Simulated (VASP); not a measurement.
OSZICAR of a VASP run on NaCl (rock salt):

**OSZICAR**
```
       N       E                     dE             d eps       ncg     rms          rms(c)
DAV:   1     0.981665418914E+02    0.98167E+02   -0.75174E+03   776   0.142E+03
DAV:   2    -0.177193556335E+00   -0.98344E+02   -0.92814E+02   851   0.319E+02
DAV:   3    -0.612785178558E+01   -0.59507E+01   -0.59159E+01   905   0.781E+01
DAV:   4    -0.622557900127E+01   -0.97727E-01   -0.97632E-01   965   0.102E+01
DAV:   5    -0.622722500296E+01   -0.16460E-02   -0.16459E-02   923   0.124E+00    0.274E+00
DAV:   6    -0.606824110541E+01    0.15898E+00   -0.25385E-01  1034   0.586E+00    0.198E+00
DAV:   7    -0.604679943381E+01    0.21442E-01   -0.81704E-02  1085   0.299E+00    0.116E+00
DAV:   8    -0.604724258828E+01   -0.44315E-03   -0.44030E-03   887   0.936E-01    0.162E-01
DAV:   9    -0.604720971534E+01    0.32873E-04   -0.11436E-04   922   0.188E-01    0.423E-02
DAV:  10    -0.604722538717E+01   -0.15672E-04   -0.31202E-05   896   0.120E-01    0.690E-03
DAV:  11    -0.604722549527E+01   -0.10810E-06   -0.72734E-06   957   0.475E-02
   1 F= 0.20494876E+01 E0= 0.20494876E+01  d E =0.204949E+01
       N       E                     dE             d eps       ncg     rms          rms(c)
DAV:   1    -0.745777583718E+01   -0.14106E+01   -0.67839E+01   887   0.135E+02    0.145E+01
DAV:   2    -0.512677792093E+01    0.23310E+01   -0.24946E+00   866   0.295E+01    0.544E+00
DAV:   3    -0.450817207494E+01    0.61861E+00   -0.12517E+00   866   0.176E+01    0.332E+00
DAV:   4    -0.446862555533E+01    0.39547E-01   -0.47542E-02  1003   0.293E+00    0.419E-01
DAV:   5    -0.446668088599E+01    0.19447E-02   -0.28589E-03  1092   0.737E-01    0.123E-01
DAV:   6    -0.446665764397E+01    0.23242E-04   -0.49181E-04   815   0.214E-01    0.898E-02
DAV:   7    -0.446664621735E+01    0.11427E-04   -0.54626E-05   881   0.903E-02    0.483E-03
DAV:   8    -0.446664551598E+01    0.70137E-06   -0.17079E-06   730   0.197E-02
   2 F= 0.21384428E+01 E0= 0.21384428E+01  d E =0.889551E-01
       N       E                     dE             d eps       ncg     rms          rms(c)
DAV:   1    -0.639155992358E+01   -0.19249E+01   -0.24092E+01   893   0.105E+02    0.632E+00
DAV:   2    -0.568428335110E+01    0.70728E+00   -0.10654E+00   848   0.147E+01    0.288E+00
DAV:   3    -0.550118477441E+01    0.18310E+00   -0.38937E-01   878   0.907E+00    0.121E+00
DAV:   4    -0.548926542519E+01    0.11919E-01   -0.13804E-02   975   0.152E+00    0.159E-01
DAV:   5    -0.548889124567E+01    0.37418E-03   -0.72731E-04   920   0.265E-01    0.732E-02
DAV:   6    -0.548887168622E+01    0.19559E-04   -0.41709E-05   875   0.115E-01    0.133E-02
DAV:   7    -0.548887081297E+01    0.87325E-06   -0.18915E-06   666   0.167E-02
   3 F= 0.19237985E+01 E0= 0.19237985E+01  d E =-.125689E+00
       N       E                     dE             d eps       ncg     rms          rms(c)
DAV:   1    -0.547590708615E+01    0.12965E-01   -0.57183E-03   890   0.144E+00    0.104E-01
DAV:   2    -0.547572871403E+01    0.17837E-03   -0.23618E-04   851   0.231E-01    0.457E-02
DAV:   3    -0.547568319673E+01    0.45517E-04   -0.99565E-05   875   0.146E-01    0.207E-02
DAV:   4    -0.547568136446E+01    0.18323E-05   -0.41460E-06   785   0.249E-02    0.240E-03
DAV:   5    -0.547568113468E+01    0.22978E-06   -0.49179E-07   400   0.693E-03
   4 F= 0.19237158E+01 E0= 0.19237158E+01  d E =-.125772E+00
```

Which electronic solver shows in the log?

It is blocked Davidson (ALGO = Normal, or the opening steps of other solvers). The INCAR had ALGO = Normal.

Can the final energy be trusted as converged?

Self-consistency was reached. It stopped with EDIFF = 1E-6, NELM = 100, NSW = 40 and EDIFFG = -0.02 after 4 ionic steps (PBEsol GGA, plane waves, VASP's PBE PAW potentials (set 64)). Energy and stress use the plane-wave basis of the starting cell.

The compound is NaCl in the rock salt structure. This run relaxes it under an external pressure of 45 GPa. Symmetry was kept, so distortions that lower it aren't found.
